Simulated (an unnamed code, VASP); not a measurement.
# Cross-check of ZrGeTe3 between VASP and the unnamed code

Wanted: the spread between two codes on one cell, functional and k mesh. The cell is generated by rule, not measured, and may not be a known phase. The cell is taken from a series of runs on this material, whose earlier steps may have relaxed, scaled, displaced or heated it; both programs get it as it stands.

Program: the unnamed code. Level of theory: plane waves, with VASP 6.6.1 beside it; PBEsol. Results are calculated unless marked as measured.

The structure was built from a prototype and need not be the compound's stable phase.

### Step 1. The starting structure

The structure is cubic, space group Pm-3m (No. 221). Conventional cell: a = 5.495 Å, b = 5.495 Å, c = 5.495 Å, α = 90.00°, β = 90.00°, γ = 90.00°. Nearest to Zr lie 6 Te at 2.75 Å. Ge has 12 Te at 3.89 Å nearest. Nearest to Te lie 2 Zr at 2.75 Å. Farther neighbours and most contacts between anions are not listed.

### Step 2. The unnamed code: zone-centre phonons, PBEsol

The unnamed code runs on its default PAW (the set named soft_2) files.

Second derivatives magnify differences that forces hide, and they need a tight electronic threshold.

input.yaml

```yaml
crystal:
  lattice:
    - [5.4945053089, 0.0, 0.0]
    - [0.0, 5.4945053089, 0.0]
    - [0.0, 0.0, 5.4945053089]
  atoms:
    - { symbol: Zr, position: [0.0, 0.0, 0.0] }
    - { symbol: Ge, position: [0.5, 0.5, 0.5] }
    - { symbol: Te, position: [0.5, 0.0, 0.0] }
    - { symbol: Te, position: [0.0, 0.0, 0.5] }
    - { symbol: Te, position: [0.0, 0.5, 0.0] }
kpoints:
  mp_grid: { grid: [6, 6, 6] }
hamiltonian:
  xc: pbesol
scf:
  occupations: { method: methfessel_paxton, width: 0.15 }
output:
  eigenvalues: true
phonons:
  method: dfpt
```

On the command line:

```console
$ dft run input.yaml --threads 8 --pin off --max-ram 14336MiB --backend cpu --events-out ev --progress --plain --runs-dir out
```

Numbers of over 12 decimals in the logs are rounded to 6 here.

Log:

```text
zone centre: on kpoints.mp_grid the ground state, and the responses unless they are solved on pairs of k-points, stand on 64 of the mesh's 216 k-points, reduced under 8 symmetry operations, with k and −k counted as one. Each operation leaves every solved displacement unchanged or reverses it
Engine: dft, aarch64-unknown-linux-gnu
Pseudopotentials: kind: paw
Pseudopotential: Zr, paw, valence charge 12, recommended cutoff 420 eV (normal), Zr.paw
Pseudopotential: Ge, paw, valence charge 14, recommended cutoff 420 eV (normal), Ge.paw
Pseudopotential: Te, paw, valence charge 16, recommended cutoff 420 eV (normal), Te.paw
Functional definition: PBEsol
  exchange = pbesol_x
  correlation = pbesol_c
Crystal: 5 atoms, lattice volume = 165.877 Å³
Basis set: ecut = 420 eV, 3239 PW (Γ), exchange–correlation on 80×80×80 points (8 copies of the dense FFT grid, shifted against one another)
Bands: 45, of which v1, the nominal top of the filled ones, is band 37 counted from 1 (36 counted from 0)
Symmetry: 48 space group operations
k-points: 64 of 216 (irreducible under 8 space group operations)
Non-local potential: Zr, projectors of the file, l = 0: 3, l = 1: 2, l = 2: 2, l = 3: 2
Non-local potential: Ge, projectors of the file, l = 0: 2, l = 1: 2, l = 2: 3, l = 3: 1
Non-local potential: Te, projectors of the file, l = 0: 2, l = 1: 2, l = 2: 2, l = 3: 2
PAW form: soft (Blöchl's): semilocal exchange-correlation on the pseudo side does not see the compensation charge
PAW frozen core: Zr, regenerated for the run's functional, and the local potential with it (the file was generated under x = pbe(κ = 0.804, μ = 0.219515), c = pbe(β = 0.066725))
PAW frozen core: Ge, regenerated for the run's functional, and the local potential with it (the file was generated under x = pbe(κ = 0.804, μ = 0.219515), c = pbe(β = 0.066725))
PAW frozen core: Te, regenerated for the run's functional, and the local potential with it (the file was generated under x = pbe(κ = 0.804, μ = 0.219515), c = pbe(β = 0.066725))
PAW one-centre angular grid: Zr, 590 points (default); XC on 64 Gauss nodes
PAW one-centre angular grid: Ge, 590 points (default); XC on 64 Gauss nodes
PAW one-centre angular grid: Te, 590 points (default); XC on 64 Gauss nodes
Initial density: superposition of atomic densities (neutral atoms: chi_scale 0, normalization atom), corrected by the library's trained network
Initial wavefunctions: pseudopotential atomic-orbital guess
Functional: x = pbesol(κ = 0.804, μ = 0.123457), c = pbesol(β = 0.046)
SCF iter   1: F=—  HF=-29085.830902 eV  |F-HF|=—  |Δ(HF+E_count)|=         —  Δρ=2.46e-3  dr2=1.70e-2  ethr=1.77e-3  ⟨swp⟩=6.8  Hψ=11651  notcnv=0
preconditioner: auto → LDOS  [metal: Δε(μ)=0.018 eV  Ē_g=6.660 eV  σ=0.150 eV  W_gap=0.10  n_scr=32 (ndim 8)  ℏωp=14.7 eV  f_vac=0.017  D(μ)=6.69/eV (n_scr^D=56)  β→1.0]
SCF iter   2: F=—  HF=-29085.828056 eV  |F-HF|=—  |Δ(HF+E_count)|=   2.85e-3  S|Δr|=    0.00e0  Δρ=1.05e-3  dr2=2.41e-3  ethr=2.29e-5  ⟨swp⟩=2.0  Hψ=5769  notcnv=0
SCF iter   3: F=—  HF=-29085.827765 eV  |F-HF|=—  |Δ(HF+E_count)|=   2.91e-4  S|Δr|=    0.00e0  Δρ=4.87e-4  dr2=7.42e-4  ethr=3.26e-6  ⟨swp⟩=2.0  Hψ=5175  notcnv=0
SCF iter   4: F=—  HF=-29085.827495 eV  |F-HF|=—  |Δ(HF+E_count)|=   2.70e-4  S|Δr|=    0.00e0  Δρ=1.98e-4  dr2=7.36e-5  ethr=1.00e-6  ⟨swp⟩=2.0  Hψ=3645  notcnv=0  defer=2
SCF iter   5: F=—  HF=-29085.827480 eV  |F-HF|=—  |Δ(HF+E_count)|=   1.48e-5  S|Δr|=    0.00e0  Δρ=6.45e-5  dr2=1.25e-5  ethr=9.94e-8  ⟨swp⟩=2.0  Hψ=5112  notcnv=0  defer=1
SCF iter   6: F=—  HF=-29085.827477 eV  |F-HF|=—  |Δ(HF+E_count)|=   3.09e-6  S|Δr|=    0.00e0  Δρ=1.99e-5  dr2=1.00e-6  ethr=1.69e-8  ⟨swp⟩=2.0  Hψ=3344  notcnv=0
SCF iter   7: F=—  HF=-29085.827477 eV  |F-HF|=—  |Δ(HF+E_count)|=   2.88e-7  S|Δr|=    0.00e0  Δρ=3.93e-6  dr2=4.07e-8  ethr=1.36e-9  ⟨swp⟩=2.0  Hψ=5161  notcnv=0
SCF iter   8: F=—  HF=-29085.827477 eV  |F-HF|=—  |Δ(HF+E_count)|=  8.59e-10  S|Δr|=    0.00e0  Δρ=7.40e-7  dr2=1.95e-9  ethr=5.49e-11  ⟨swp⟩=2.0  Hψ=4104  notcnv=0
SCF iter   9: F=—  HF=-29085.827477 eV  |F-HF|=—  |Δ(HF+E_count)|=  2.18e-11  S|Δr|=    0.00e0  Δρ=1.07e-7  dr2=4.21e-11  ethr=2.63e-12  ⟨swp⟩=2.0  Hψ=4718  notcnv=0
SCF iter  10: F=-29085.827477 eV  HF=-29085.827477 eV  |F-HF|=3.64e-12  |Δ(HF+E_count)|=  3.64e-12  S|Δr|=    0.00e0  Δρ=1.30e-8  dr2=3.37e-13  ethr=1.00e-12  ⟨swp⟩=10.8  Hψ=14253  notcnv=0
SCF 1 converged in 10 iterations: F = -29085.827477 eV  dr2 = 3.37e-13
  greatest PAW one-centre occupation: 0.998 electrons in one spin orbital (limit 2), on the Ge atom at site 1 (counted from 0), in its partial waves of l = 2
DFPT response loops at Γ: preconditioner auto → Kerker (q_TF=auto, 2.385 Å⁻¹) (partly filled bands, converged f_vac=0.016); β = 1.00, the filter's whole step (`scf.mixing.beta` (0.50) is not read by the response loops under this deck's `scf.mixing.preconditioner`; to damp them name `kerker` or `kerker_dos`, under which they read `scf.mixing.beta`, and type it under 1.00, their step now; both keys bind the ground state too); Broyden in place of MSR1
SCF converged after 10 iterations
Stability not checked: this state was not tested for a lower state beside it, because cold or Methfessel-Paxton smearing, or corrected tetrahedra, fill the levels in a way that the test cannot read (fill_not_monotonic; see scf.lower_state_search)
Free energy (F): -29085.827477 eV
Harris-Foulkes:  -29085.827477 eV  (|F-HF|=3.64e-12)
Internal energy: -29085.818774 eV  (E = F + TS)
E sigma→0 (E₀):  -29085.825301 eV
Entropy (-TS):   -0.008702 eV (-1.740 meV/atom)
Fermi energy:    7.796015 eV
--- Per-component energies (eV) ---
  E_band       = -1165.390591
  E_kinetic    = 983.515295
  E_local      = -7562.502932  (includes V_loc(G=0)·N_el)
  E_nonlocal   = -428.053605
  E_hartree    = 3965.195926
  E_xc         = -602.800986
  E_vxc        = -563.734399  (∫ρ·V_xc dr)
  E_paw        = -18627.696013  (= ΣΔE_a)
  E_vpaw       = -1525.006476  (= ΣTr[D̂ρ^β])
  E_aug_tail   = -0.000316  (compensation charges beyond the density's cutoff)
  E_ewald      = -6815.684244
  E_core_change = 2.208102  (= ΣΔE_core)
  E_smearing   = -0.008702  (= −TS)
  E_closure    = 0.000000  (closes the sum)
  Σ components = -29085.827477   (vs F -29085.827477, Δ=0.00e0)
--- Band table (eV; the first three rows and the last of 64) ---
  k-point 0: bands = [... 33 lower, 6.8252, 7.1817, 7.1817, 7.1817, 7.7462, 7.7462, 7.7462, 9.4579, ... 4 higher]
  k-point 1: bands = [... 33 lower, 6.5899, 6.6683, 7.1406, 7.1406, 7.7592, 8.3844, 8.3844, 8.8020, ... 4 higher]
  k-point 2: bands = [... 33 lower, 6.1316, 6.3976, 7.2958, 7.2958, 7.7858, 7.9724, 8.4941, 8.4941, ... 4 higher]
  k-point 63: bands = [... 33 lower, 4.3182, 8.3320, 8.3320, 8.3320, 8.4503, 8.4503, 8.4503, 10.9905, ... 4 higher]
--- Phonons (Γ-DFPT): 4 representative perturbations + reference, on 64 of 216 k-points (Σ response iterations 12) ---
  k mesh reduced under 8 symmetry operations, with k and −k counted as one. Each operation leaves every solved displacement unchanged or reverses it
  ASR residual: 1.028e-4 → 0.000e0 eV/Å²; symmetrization residual: 2.291e-5 eV/Å²
  ASR residual per site (eV/Å²): 2.88e-5 1.95e-5 1.03e-4 1.03e-4 1.03e-4
  Γ frequencies (cm⁻¹): -117.98 -117.98 -117.98 -79.71 -79.71 -79.71 -52.22 -52.22 -52.22 0.00 0.00 0.00 215.55 215.55 215.55
  non-analytic LO–TO correction: not included (Born effective charges unavailable; polar crystals: no LO–TO splitting at Γ)
```

It took 32 s on 8 threads of Arm Neoverse V2, shared host; peak memory 2 GiB.

The column dr2 measures how far the density is from self-consistency, as an energy; F and HF (Harris–Foulkes) agree once it is small.

### Step 3. VASP: zone-centre phonons, PBEsol

The same cell, functional, mesh and smearing now go to VASP, with its own data sets.

Lines of VASP's logs that name or quote its potential files are left out.

INCAR

```
SYSTEM = ZrGeTe3
PREC = Accurate
ENCUT = 500
EDIFF = 1E-08
NELM = 120
ISMEAR = 1
SIGMA = 0.15
LREAL = .FALSE.
ALGO = Normal
GGA = PS
NBANDS = 28
LASPH = .TRUE.
LORBIT = 11
LWAVE = .FALSE.
LCHARG = .FALSE.
ISIF = 2
IBRION = 8
GGA_COMPAT = .FALSE.
KPAR = 2
```

POSCAR

```
ZrGeTe3
1.0
    5.4945053089      0.0000000000      0.0000000000
    0.0000000000      5.4945053089      0.0000000000
    0.0000000000      0.0000000000      5.4945053089
Zr Ge Te
1 1 3
Direct
    0.0000000000      0.0000000000      0.0000000000
    0.5000000000      0.5000000000      0.5000000000
    0.5000000000      0.0000000000      0.0000000000
    0.0000000000      0.0000000000      0.5000000000
    0.0000000000      0.5000000000      0.0000000000
```

KPOINTS

```
Automatic mesh
0
Gamma
6 6 6
0 0 0
```

PAW data sets: Zr_sv, Ge_d and Te (PBE family, release 64).

On the command line:

```console
$ mpirun -np 2 vasp_std
```

Log:

```text
[banner, memory and clock lines left out]
running    2 mpi-ranks, on    1 nodes
 distrk:  each k-point on    1 cores,    2 groups
 distr:  one band on    1 cores,    1 groups

 POSCAR found type information on POSCAR ZrGeTe
 POSCAR found :  3 types and       5 ions
|                                                                             |
|               ----> ADVICE to this user running VASP <----                  |
|                                                                             |
|     You enforced a specific xc type in the INCAR file but a different       |
|     [... a line on the potential file left out ...]
|     I HOPE YOU KNOW WHAT YOU ARE DOING!                                     |
|                                                                             |

 LDA part: xc-table for (Slater+PW92), standard interpolation
 POSCAR, INCAR and KPOINTS ok, starting setup
 FFT: planning ... GRIDC
 FFT: planning ... GRID_SOFT
 FFT: planning ... GRID
 WAVECAR not read
 entering main loop
       N       E                     dE             d eps       ncg     rms          rms(c)
DAV:   1     0.368417059897E+03    0.36842E+03   -0.19377E+04  1372   0.201E+03
DAV:   2     0.220369201008E+02   -0.34638E+03   -0.33737E+03  1244   0.551E+02
DAV:   3    -0.220280140436E+02   -0.44065E+02   -0.42741E+02  1388   0.134E+02
DAV:   4    -0.255038636974E+02   -0.34758E+01   -0.34526E+01  1820   0.352E+01
DAV:   5    -0.256144767322E+02   -0.11061E+00   -0.11037E+00  1556   0.492E+00    0.155E+01
DAV:   6    -0.238695979437E+02    0.17449E+01   -0.65074E+00  1200   0.106E+01    0.694E+00
DAV:   7    -0.237858503918E+02    0.83748E-01   -0.62590E-01  1720   0.400E+00    0.390E+00
DAV:   8    -0.237540311607E+02    0.31819E-01   -0.21980E-01  1240   0.195E+00    0.889E-01
DAV:   9    -0.237467628619E+02    0.72683E-02   -0.64384E-02  1624   0.968E-01    0.494E-01
DAV:  10    -0.237452821292E+02    0.14807E-02   -0.55842E-03  1356   0.370E-01    0.286E-01
DAV:  11    -0.237453797058E+02   -0.97577E-04   -0.13107E-02  1380   0.486E-01    0.176E-01
DAV:  12    -0.237441846712E+02    0.11950E-02   -0.30486E-03  1224   0.222E-01    0.324E-02
DAV:  13    -0.237441810201E+02    0.36510E-05   -0.16344E-04  1320   0.705E-02    0.195E-02
DAV:  14    -0.237441833468E+02   -0.23267E-05   -0.32328E-05  1556   0.204E-02    0.111E-02
DAV:  15    -0.237441800143E+02    0.33326E-05   -0.96375E-06  1268   0.993E-03    0.344E-03
DAV:  16    -0.237441798779E+02    0.13638E-06   -0.45279E-07  1620   0.387E-03    0.113E-03
DAV:  17    -0.237441797947E+02    0.83185E-07   -0.56688E-08  1100   0.118E-03    0.380E-04
DAV:  18    -0.237441797937E+02    0.10295E-08   -0.75504E-09   732   0.488E-04
   1 F= -.23744180E+02 E0= -.23741276E+02  d E =-.871259E-02
 Linear response reoptimize wavefunctions to high precision
DAV:   1    -0.237441797931E+02    0.62573E-09   -0.18985E-09   764   0.249E-04
DAV:   2    -0.237441797931E+02   -0.11823E-10   -0.43125E-10   684   0.155E-04
 Linear response DOF=           4
 Linear response progress:
  Degree of freedom:   1/  4
       N       E                     dE             d eps       ncg     rms          rms(c)
RMM:   1    -0.760418926771E+00   -0.76042E+00    0.39772E+00  2777   0.109E+01
RMM:   2    -0.703565324658E+00    0.56854E-01   -0.28449E-01  4205   0.207E+00    0.213E-01
RMM:   3    -0.707157042906E+00   -0.35917E-02   -0.61908E-02  4638   0.650E-01    0.103E-01
RMM:   4    -0.709422561057E+00   -0.22655E-02   -0.51099E-03  4941   0.182E-01    0.637E-02
RMM:   5    -0.709692438959E+00   -0.26988E-03   -0.12484E-03  4709   0.863E-02    0.308E-02
RMM:   6    -0.709625225122E+00    0.67214E-04   -0.20968E-04  5061   0.358E-02    0.156E-02
RMM:   7    -0.709516124922E+00    0.10910E-03   -0.59384E-05  4882   0.201E-02    0.531E-03
RMM:   8    -0.709505951156E+00    0.10174E-04   -0.30018E-05  5099   0.115E-02    0.210E-03
RMM:   9    -0.709520804061E+00   -0.14853E-04   -0.13982E-05  5353   0.727E-03    0.542E-04
RMM:  10    -0.709527909346E+00   -0.71053E-05   -0.37196E-06  5461   0.523E-03    0.364E-04
RMM:  11    -0.709529469949E+00   -0.15606E-05   -0.70857E-07  5545   0.406E-03    0.313E-04
RMM:  12    -0.709532204024E+00   -0.27341E-05    0.14545E-06  5415   0.339E-03    0.161E-04
RMM:  13    -0.709533117790E+00   -0.91377E-06    0.29927E-06  5340   0.289E-03    0.160E-04
RMM:  14    -0.709535330953E+00   -0.22132E-05    0.38926E-06  5467   0.256E-03    0.386E-05
RMM:  15    -0.709535093603E+00    0.23735E-06    0.49780E-06  5556   0.225E-03    0.137E-04
RMM:  16    -0.709534852163E+00    0.24144E-06    0.58377E-06  5478   0.201E-03    0.256E-04
RMM:  17    -0.709534899779E+00   -0.47616E-07    0.63362E-06  5490   0.182E-03    0.319E-04
RMM:  18    -0.709535004722E+00   -0.10494E-06    0.68570E-06  5540   0.166E-03    0.411E-04
RMM:  19    -0.709535147600E+00   -0.14288E-06    0.73201E-06  5354   0.151E-03    0.457E-04
RMM:  20    -0.709535294963E+00   -0.14736E-06    0.73746E-06  5323   0.138E-03    0.480E-04
RMM:  21    -0.709535363001E+00   -0.68038E-07    0.72639E-06  5411   0.127E-03    0.511E-04
RMM:  22    -0.709535427559E+00   -0.64557E-07    0.70831E-06  5141   0.118E-03    0.537E-04
 first order change of Fermi-energy  -0.16593E-03
 force on displaced ion       1 direction 1 :  -5.751   0.000   0.000
 Linear response progress:
  Degree of freedom:   2/  4
       N       E                     dE             d eps       ncg     rms          rms(c)
RMM:   1    -0.194483721040E+00   -0.19448E+00    0.55446E+00  2642   0.380E+01
RMM:   2    -0.198894545757E+00   -0.44108E-02   -0.11211E-02  3773   0.486E-01    0.302E-02
RMM:   3    -0.198750643689E+00    0.14390E-03   -0.85384E-04  4227   0.152E-01    0.185E-02
RMM:   4    -0.198548654585E+00    0.20199E-03   -0.11768E-04  4560   0.571E-02    0.620E-03
RMM:   5    -0.198499826261E+00    0.48828E-04   -0.18887E-05  4924   0.225E-02    0.161E-03
RMM:   6    -0.198506372260E+00   -0.65460E-05   -0.48578E-06  5158   0.894E-03    0.107E-03
RMM:   7    -0.198512095915E+00   -0.57237E-05   -0.13547E-06  5259   0.410E-03    0.724E-04
RMM:   8    -0.198521671361E+00   -0.95754E-05   -0.56708E-07  4998   0.214E-03    0.241E-04
RMM:   9    -0.198521217635E+00    0.45373E-06   -0.46070E-07  5258   0.129E-03    0.150E-04
RMM:  10    -0.198519647869E+00    0.15698E-05   -0.19733E-07  5230   0.826E-04    0.441E-05
RMM:  11    -0.198519682390E+00   -0.34521E-07   -0.26535E-07  5629   0.514E-04    0.263E-05
RMM:  12    -0.198519813245E+00   -0.13085E-06   -0.19834E-07  5481   0.348E-04    0.715E-06
RMM:  13    -0.198519829965E+00   -0.16721E-07   -0.14491E-07  5621   0.245E-04    0.432E-06
RMM:  14    -0.198519840641E+00   -0.10675E-07   -0.96657E-08  5593   0.180E-04    0.482E-06
RMM:  15    -0.198519881809E+00   -0.41168E-07   -0.77495E-08  5478   0.140E-04    0.240E-06
RMM:  16    -0.198519927878E+00   -0.46070E-07   -0.56604E-08  5403   0.113E-04    0.258E-06
RMM:  17    -0.198519909594E+00    0.18284E-07   -0.43969E-08  5137   0.928E-05    0.141E-06
RMM:  18    -0.198519910871E+00   -0.12765E-08   -0.31067E-08  4847   0.790E-05    0.177E-06
 first order change of Fermi-energy  -0.65709E-04
 force on displaced ion       2 direction 1 :   2.757  -0.000  -0.000
 Linear response progress:
  Degree of freedom:   3/  4
       N       E                     dE             d eps       ncg     rms          rms(c)
RMM:   1    -0.585192102041E-01   -0.58519E-01    0.27529E-02  4900   0.823E-01
RMM:   2    -0.546721081372E-01    0.38471E-02   -0.11655E-02  4488   0.267E-01    0.832E-02
RMM:   3    -0.550570040733E-01   -0.38490E-03   -0.29902E-03  4660   0.122E-01    0.907E-02
RMM:   4    -0.552540876105E-01   -0.19708E-03   -0.70924E-04  4569   0.623E-02    0.361E-02
RMM:   5    -0.554599897375E-01   -0.20590E-03   -0.30887E-04  4600   0.391E-02    0.747E-03
RMM:   6    -0.554765040245E-01   -0.16514E-04   -0.10717E-04  4705   0.204E-02    0.454E-03
RMM:   7    -0.554960281106E-01   -0.19524E-04   -0.65793E-05  4752   0.118E-02    0.223E-03
RMM:   8    -0.555127778685E-01   -0.16750E-04   -0.41943E-05  4752   0.704E-03    0.207E-03
RMM:   9    -0.555108443936E-01    0.19335E-05   -0.56484E-05  4967   0.426E-03    0.479E-04
RMM:  10    -0.555134640958E-01   -0.26197E-05   -0.42539E-05  5234   0.278E-03    0.506E-04
RMM:  11    -0.555158886140E-01   -0.24245E-05   -0.32241E-05  4954   0.186E-03    0.545E-04
RMM:  12    -0.555223901261E-01   -0.65015E-05   -0.20979E-05  5022   0.170E-03    0.515E-04
 first order change of Fermi-energy   0.92321E-04
 force on displaced ion       3 direction 1 : -12.606   0.000  -0.000
 Linear response progress:
  Degree of freedom:   4/  4
       N       E                     dE             d eps       ncg     rms          rms(c)
RMM:   1    -0.548769738701E-01   -0.54877E-01    0.22985E-02  7498   0.632E-01
RMM:   2    -0.529649007958E-01    0.19121E-02   -0.49590E-03  7143   0.199E-01    0.343E-02
RMM:   3    -0.530939541963E-01   -0.12905E-03   -0.54035E-04  7417   0.554E-02    0.246E-02
RMM:   4    -0.531711315397E-01   -0.77177E-04   -0.16202E-04  7657   0.204E-02    0.124E-02
RMM:   5    -0.532615767819E-01   -0.90445E-04   -0.63940E-05  7202   0.148E-02    0.229E-03
RMM:   6    -0.532602817030E-01    0.12951E-05   -0.28529E-05  7867   0.668E-03    0.283E-03
RMM:   7    -0.532622701589E-01   -0.19885E-05   -0.94395E-06  8075   0.392E-03    0.170E-03
RMM:   8    -0.532633880692E-01   -0.11179E-05    0.32639E-05  7648   0.248E-03    0.147E-03
RMM:   9    -0.532649020820E-01   -0.15140E-05    0.30271E-05  7635   0.182E-03    0.949E-04
RMM:  10    -0.532660628824E-01   -0.11608E-05    0.28435E-05  7780   0.127E-03    0.582E-04
RMM:  11    -0.532661927043E-01   -0.12982E-06    0.18921E-05  8208   0.881E-04    0.494E-04
RMM:  12    -0.532666231584E-01   -0.43045E-06    0.13814E-05  7590   0.691E-04    0.188E-04
RMM:  13    -0.532663783145E-01    0.24484E-06    0.10785E-05  7837   0.504E-04    0.269E-04
RMM:  14    -0.532664272120E-01   -0.48897E-07    0.64078E-06  8750   0.370E-04    0.290E-04
RMM:  15    -0.532663838103E-01    0.43402E-07    0.57280E-06  8190   0.285E-04    0.350E-04
RMM:  16    -0.532664746180E-01   -0.90808E-07    0.37626E-06  7639   0.232E-04    0.301E-04
 first order change of Fermi-energy   0.37646E-04
 force on displaced ion       3 direction 2 :   0.000   2.073   0.000
 Linear response finished
```

(Part 1 of 2 ends here.)

[Lines on the potential files, build, host, timing and source positions are cut from VASP's logs without a mark.]

[Logs are printed without paths, hosts, clocks, repeated set-up lines and the standing remarks that a program may print on its own settings, such as how far it seeks lower states.]

[Hosts, paths, dates, database ids (printed as entryN), source tags and the programs' standing remarks are cut or masked in the printed files.]

[VASP runs that did not converge can be left out without a line of their own.]
